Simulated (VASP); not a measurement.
A 63-atom supercell of Si (diamond) holds As on the Si site with a neighbouring Si vacancy in charge state +0. It is relaxed twice in PBE, with the total moment held at 1 and at 3 μB, and each energy is then computed with HSE06 at the fixed PBE geometry. Method: HSE06 screened hybrid, VASP's PBE PAW potentials (set 64) (plane waves; VASP). Settings: PREC = Normal, LREAL = Auto, ISYM = 0, EDIFF = 1E-5, 400 eV cut-off, 1×1×1 Γ-centred mesh, Gaussian smearing of 0.050 eV, potentials Si As.

The supercell is sampled at Γ alone, which is coarse: total energies, pressure and levels can be off, energies of defects by several tenths of an eV.

Q: Which spin state lies lower, and by how much?

A: The state with 1 μB lies lower, by 0.29 eV.

The cell is a supercell with a defect, built from Si (diamond). The cell's shape comes from a PBE relaxation.
